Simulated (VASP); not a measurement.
Input:

```yaml
crystal:
  lattice:
    - [1.35536, -2.33525, 0.00000]
    - [1.35536, 2.33525, 0.00000]
    - [0.00000, 0.00000, 4.81502]
  atoms:
    - { symbol: Zn, position: [0.33333, 0.66667, 0.25000] }
    - { symbol: Zn, position: [0.70048, 0.36715, 0.75000] }
```

These are PBE GGA, VASP's PBE PAW potentials (set 64) (plane waves; VASP) values and carry that method's errors. Settings: 400 eV cut-off, 14×14×7 Γ-centred mesh, first-order Methfessel-Paxton smearing of 0.10 eV, potentials Zn.

Problem. Predict the energy per atom (σ→0), pressure, largest force, band gap (on the k-mesh) with the smallest direct gap where there is one.

Solution. 
- band gap (on the k-mesh): none (metal, semimetal or under 0.01 eV)
- energy per atom (σ→0): -1.102 eV/atom
- pressure: -1.35 GPa
- largest force: 0.00102 Ha/bohr

Only differences to runs with the same potentials and settings are physical.

The compound is Zn in the hcp structure. The cell was not relaxed at this level, atoms are displaced from their ideal sites.
